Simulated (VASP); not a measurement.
# K2Os3C (P6/mmm) in VASP: single point with PBE

Aim: the single point of K2Os3C with PBE.

Everything below comes from runs of VASP 6.6.1. Logs are shortened: lines on timing, memory, paths and dates and some standing lists are left out, and cuts for length are marked.

### Step 1. The cell of the first run

The structure is hexagonal, space group P6/mmm (No. 191). Conventional cell: a = 5.785 Å, b = 5.785 Å, c = 4.478 Å, α = 90.00°, β = 90.00°, γ = 120.00°. Around K (site symmetry -6m2) lie 6 Os at 2.79 Å. Around Os (site symmetry mmm) lie 4 K at 2.79 Å and 4 Os at 2.89 Å. C (site symmetry 6/mmm) has 6 K at 3.34 Å and 12 Os at 3.66 Å as nearest neighbours.

The cell was built by a generator and needn't be a form met in nature.

### Step 2. Single point, PBE (species swapped into the CeAl3Pt2 type (P6/mmm, No. 191))

File INCAR:

```
SYSTEM = K2Os3C
PREC = Accurate
ENCUT = 520
EDIFF = 1E-6
ISMEAR = 0
SIGMA = 0.1
LREAL = .FALSE.
LASPH = .TRUE.
NELM = 100
ALGO = Fast
ISIF = 2
LWAVE = .FALSE.
LCHARG = .TRUE.
GGA = PE
LELF = .TRUE.
LVHAR = .TRUE.
NBANDS = 32
```

File KPOINTS:

```
regular mesh
0
G
  3 3 4
  0 0 0
```

File POSCAR:

```
K2Os3C
1.0
    5.7850168000      0.0000000000      0.0000000000
   -2.8925084000      5.0099715100      0.0000000000
    0.0000000000      0.0000000000      4.4784208100
K Os C
2 3 1
Direct
    0.6666666700      0.3333333300      0.0000000000
    0.3333333300      0.6666666700      0.0000000000
    0.0000000000      0.5000000000      0.5000000000
    0.5000000000      0.5000000000      0.5000000000
    0.5000000000      0.0000000000      0.5000000000
    0.0000000000      0.0000000000      0.0000000000
```

Potentials or basis: VASP PAW PBE potentials, release 64 (K_sv, Os, C).

Command:

```
> cat potpaw_PBE.64/K_sv/POTCAR potpaw_PBE.64/Os/POTCAR potpaw_PBE.64/C/POTCAR > POTCAR
> mpirun -np 1 vasp_std > vasp.out
```

OUTCAR:

```text
SYSTEM = K2Os3C
   PREC = Accurate
   ENCUT = 520
   EDIFF = 1E-6
   ISMEAR = 0
   LREAL = .FALSE.
   LASPH = .TRUE.
   NELM = 100
   ISIF = 2
   GGA = PE

 ion  position               nearest neighbor table
   1  0.667  0.333  0.000-   5 2.79   5 2.79   3 2.79   3 2.79   4 2.79   4 2.79   2 3.34   2 3.34
                             2 3.34
   2  0.333  0.667  0.000-   5 2.79   5 2.79   3 2.79   3 2.79   4 2.79   4 2.79   1 3.34   1 3.34
                             1 3.34
   3  0.000  0.500  0.500-   1 2.79   2 2.79   1 2.79   2 2.79   5 2.89   5 2.89   4 2.89   4 2.89

   4  0.500  0.500  0.500-   1 2.79   2 2.79   1 2.79   2 2.79   5 2.89   5 2.89   3 2.89   3 2.89

   5  0.500  0.000  0.500-   1 2.79   2 2.79   1 2.79   2 2.79   3 2.89   4 2.89   4 2.89   3 2.89

   6  0.000  0.000  0.000-

  LATTYP: Found a hexagonal cell.
 ALAT       =     5.7850168000
 C/A-ratio  =     0.7741413664

  Lattice vectors:

 A1 = (   5.7850168000,   0.0000000000,   0.0000000000)
 A2 = (  -2.8925084000,   5.0099715100,   0.0000000000)
 A3 = (   0.0000000000,   0.0000000000,   4.4784208100)

Analysis of symmetry for initial positions (statically):
=====================================================================
 Subroutine PRICEL returns:
 Original cell was already a primitive cell.

 Routine SETGRP: Setting up the symmetry group for a
 hexagonal supercell.

 Subroutine GETGRP returns: Found 24 space group operations
 (whereof 24 operations were pure point group operations)
 out of a pool of 24 trial point group operations.

The static configuration has the point symmetry D_6h.

Analysis of symmetry for dynamics (positions and initial velocities):
=====================================================================
 Subroutine PRICEL returns:
 Original cell was already a primitive cell.

 Routine SETGRP: Setting up the symmetry group for a
 hexagonal supercell.

 Subroutine GETGRP returns: Found 24 space group operations
 (whereof 24 operations were pure point group operations)
 out of a pool of 24 trial point group operations.

The dynamic configuration has the point symmetry D_6h.

 Subroutine INISYM returns: Found 24 space group operations
 (whereof 24 operations are pure point group operations),
 and found     1 'primitive' translations

----------------------------------------------------------------------------------------

                                     Primitive cell
[... 87 lines left out ...]
   IBRION =     -1    ionic relax: 0-MD 1-quasi-New 2-CG
   NFREE  =      0    steps in history (QN), initial steepest desc. (CG)
   ISIF   =      2    stress and relaxation
   ISYM   =      2    0-nonsym 1-usesym 2-fastsym
   POTIM  = 0.5000    time-step for ionic-motion
   TEBEG  =    0.0;   TEEND  =   0.0 temperature during run
   PSTRESS=    0.0 pullay stress
   NELECT =      46.0000    total number of electrons
   NUPDOWN=      -1.0000    fix difference up-down
   EMIN   =  10.00;   EMAX   =-10.00  energy-range for DOS
   EFERMI =   0.00;   METHOD = LEGACY
   ISMEAR =     0;   SIGMA  =   0.10  broadening in eV -4-tet -1-fermi 0-gaus
   EFERMI_NEDOS =   21; number of points for ismear=-14 and -15
   IALGO  =     68    algorithm
   IMIX   =      4    mixing-type and parameters
     AMIX     =   0.40;   BMIX     =  1.00
     AMIX_MAG =   1.60;   BMIX_MAG =  1.00
  volume/ion in A,a.u.               =      21.63       145.99
  Fermi-wavevector in a.u.,A,eV,Ry     =   1.158526  2.189297 18.261507  1.342183
  Thomas-Fermi vector in A             =   2.295128
   LORBIT       =      0    0 simple, 1 ext, 2 COOP (PROOUT), +10 PAW based schemes
   GGA     = PE    functional components
   LHFCALC =     F    Hartree Fock is set to
   AEXX    =    0.0000 exact exchange contribution
   IVDW    =     0    specifies the selected vdW correction
   LEPSILON=     F    determine dielectric tensor
   LRPA    =     F    only Hartree local field effects (RPA)
 non-spin polarized calculation
 RMM-DIIS sequential band-by-band and
 Gauss-broadening in eV      SIGMA  =   0.10
  energy-cutoff  :      520.00
  volume of cell :      129.80
 maximum number of plane-waves:      3515
 NGX is ok and might be reduce to    48
   NGX = 21   NGY = 21   NGZ = 17

 number of electron      46.0000000 magnetization

 Free energy of the ion-electron system (eV)
  ---------------------------------------------------
  ext. energy  EPLUGINS =         0.00000000
  ---------------------------------------------------
  free energy    TOTEN  =       -23.99669322 eV

  energy without entropy =      -23.91361974  energy(sigma->0) =      -23.95515648

 E-fermi :   2.0834     XC(G=0): -10.1994

 val. band max:        2.0631616612   @ k =   0.3333   0.0000   0.5000
 cond. band min:       2.0846010837   @ k =   0.3333   0.3333   0.0000
 fundamental gap:      0.0214394225
 Fermi energy:         2.0834069625

 k-point     1 :       0.0000    0.0000    0.0000
  band No.  band energies     occupation
      1     -26.8235      2.00000
      2     -26.6629      2.00000
      3     -10.8655      2.00000
      4     -10.7945      2.00000
      5     -10.7945      2.00000
      6     -10.7220      2.00000
[... 304 lines left out ...]
     31       6.8256      0.00000
     32       6.8257      0.00000

------------------------ aborting loop because EDIFF is reached ----------------------------------------

  FORCE on cell =-STRESS in cart. coord.  units (eV):
  Direction    XX          YY          ZZ          XY          YZ          ZX
  --------------------------------------------------------------------------------------
  -------------------------------------------------------------------------------------
  Total      -13.5097359    -13.5097359     24.9342943      0.0000000     -0.0000000      0.0000000
  in kB     -166.7602973   -166.7602973    307.7817640      0.0000000     -0.0000000      0.0000000
  external PRESSURE =      -8.5796102 kB  Pullay stress =       0.0000000 kB

 VOLUME and BASIS-vectors are now :
 -----------------------------------------------------------------------------
  energy-cutoff  :      520.00
  volume of cell :      129.80
      direct lattice vectors                 reciprocal lattice vectors
     5.785016800  0.000000000  0.000000000     0.172860345  0.099800967  0.000000000
    -2.892508400  5.009971510  0.000000000     0.000000000  0.199601933  0.000000000
     0.000000000  0.000000000  4.478420810     0.000000000  0.000000000  0.223292996

 POSITION                                       TOTAL-FORCE (eV/Angst)
 -----------------------------------------------------------------------------------
      2.89251      1.66999      0.00000         0.000000     -0.000000     -0.000000
     -0.00000      3.33998      0.00000        -0.000000      0.000000      0.000000
     -1.44625      2.50499      2.23921        -0.000000      0.000000      0.000000
      1.44625      2.50499      2.23921         0.000000      0.000000      0.000000
      2.89251      0.00000      2.23921        -0.000000      0.000000      0.000000
      0.00000      0.00000      0.00000        -0.000000      0.000000      0.000000
 -----------------------------------------------------------------------------------
    total drift:                               -0.000000      0.000000     -0.000000

  FREE ENERGIE OF THE ION-ELECTRON SYSTEM (eV)
  ---------------------------------------------------
  free  energy   TOTEN  =       -23.9966932164 eV

  energy  without entropy=      -23.9136197354  energy(sigma->0) =      -23.95515648
```

OSZICAR:

```text
N       E                     dE             d eps       ncg     rms          rms(c)
DAV:   1     0.320386228723E+03    0.32039E+03   -0.21001E+04   576   0.133E+03
DAV:   2     0.385984274768E+01   -0.31653E+03   -0.29408E+03   656   0.404E+02
DAV:   3    -0.242722093505E+02   -0.28132E+02   -0.25803E+02   936   0.883E+01
[... 11 lines left out ...]
RMM:  15    -0.239966833112E+02   -0.93730E-05   -0.12596E-04   872   0.345E-02    0.961E-03
RMM:  16    -0.239966895501E+02   -0.62389E-05   -0.64704E-05   731   0.212E-02    0.741E-03
RMM:  17    -0.239966913812E+02   -0.18311E-05   -0.25813E-05   576   0.132E-02    0.205E-03
RMM:  18    -0.239966925533E+02   -0.11722E-05   -0.13102E-05   483   0.952E-03    0.764E-04
RMM:  19    -0.239966932164E+02   -0.66311E-06   -0.77287E-06   433   0.696E-03
   1 F= -.23996693E+02 E0= -.23955156E+02  d E =-.830735E-01
```

Wall time 2.1 min (1 thread of AMD EPYC 7R43 (Zen 3), shared host); peak memory 0.24 GiB.

What came out:

```yaml
Free_energy: -23.9967 eV
Pressure: -0.9 GPa
Band_gap_on_the_k_mesh: none (metal or under the smearing width)
```

Levels at points of the mesh, in eV from the Fermi level:
```tsv
k point	band 21	band 22	band 23	band 24	band 25	band 26
(0.00, 0.00, 0.00)	-0.14	0.25	0.54	0.54	0.54	0.54
(0.00, 0.00, 0.50)	0.39	0.49	0.57	0.57	1.08	1.08
```

Caveat: the k mesh is coarse (spacing up to 0.42 Å⁻¹), so the values aren't converged. Spin-orbit coupling is left out, which matters for the levels of Os.
